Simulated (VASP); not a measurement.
VASP runs on EuN (space group Fm-3m) share one base input (PBEsol GGA, plane waves, VASP's PBE PAW potentials (set 64)) and change the settings named in each case.

File KPOINTS:
```
Automatic
0
Gamma
 6 6 6
0 0 0
```

File POSCAR:
```
EuN
1
    0.0000000000     2.5070000000     2.5070000000
    2.5070000000     0.0000000000     2.5070000000
    2.5070000000     2.5070000000     0.0000000000
Eu N
1 1
Direct
  0.0000000000   0.0000000000   0.0000000000
  0.5000000000   0.5000000000   0.5000000000
```

### INCAR
```
SIGMA = 0.272
MAGMOM = 7.0 0.0
ENCUT = 400
ISMEAR = 0   # Gaussian
ALGO = Normal   # blocked Davidson
LCHARG = F
LMAXMIX = 6
LORBIT = 11
ISPIN = 2
ISIF = 2
GGA = PS   # PBEsol
PREC = Accurate
EDIFF = 1E-6   # SCF stop (eV)
LWAVE = F
SYSTEM = EuN
LREAL = F
LASPH = T
NELM = 100   # most electronic steps
```

POTCAR, in this order: Eu N (PBE.64 set). Program: vasp_std.

```
change                                                                                                                             E(σ→0) (eV/atom)  pressure (GPa)    −TS (eV)
---------------------------------------------------------------------------------------------------------------------------------  ----------------  --------------  ----------
base run                                                                                                                                   -11.2998           -6.42     -0.1160
GGA_COMPAT = .FALSE., ISPIN removed, LNONCOLLINEAR = .TRUE., LSORBIT = .TRUE., MAGMOM = 0.0 0.0 7.0 0.0 0.0 0.0, program vasp_ncl          -11.6007           -6.39     -0.1205
KPOINTS 5×5×5 Γ-centred mesh                                                                                                                -8.9196          -11.72     -0.2848
LDAU = .TRUE., LDAUJ = 0 0, LDAUL = 3 -1, LDAUTYPE = 2, LDAUU = 7.0 0                                                                      -10.2565      (withheld)  (withheld)
```

The 5×5×5 run ended in a different, higher magnetic state: its moment is 0.77 μB per cell, against 6.00 μB in the base run. Its changes in energy, pressure and −TS therefore don't show the convergence with the k-mesh. The +U run keeps a moment of 6.09 μB.

Q: What belongs in the gaps?

A: 
- LDAU = .TRUE., LDAUJ = 0 0, LDAUL = 3 -1, LDAUTYPE = 2, LDAUU = 7.0 0, pressure (GPa): 1.85
- LDAU = .TRUE., LDAUJ = 0 0, LDAUL = 3 -1, LDAUTYPE = 2, LDAUU = 7.0 0, −TS (eV): -0.0785

Energies of different potentials or functionals have different zeros.  At 400 eV the pressure can carry a Pulay error.

Left out are runs that ran out of time, are held back, or changed the cell or the kind of run, fixed moments of cells without a moment, rows past the twelfth, gaps on odd meshes, pressures of charged cells and columns that move by less than the noise.

The structure comes from a measured EuN entry of the Crystallography Open Database, whose conditions weren't checked. The cell was not relaxed at this level.
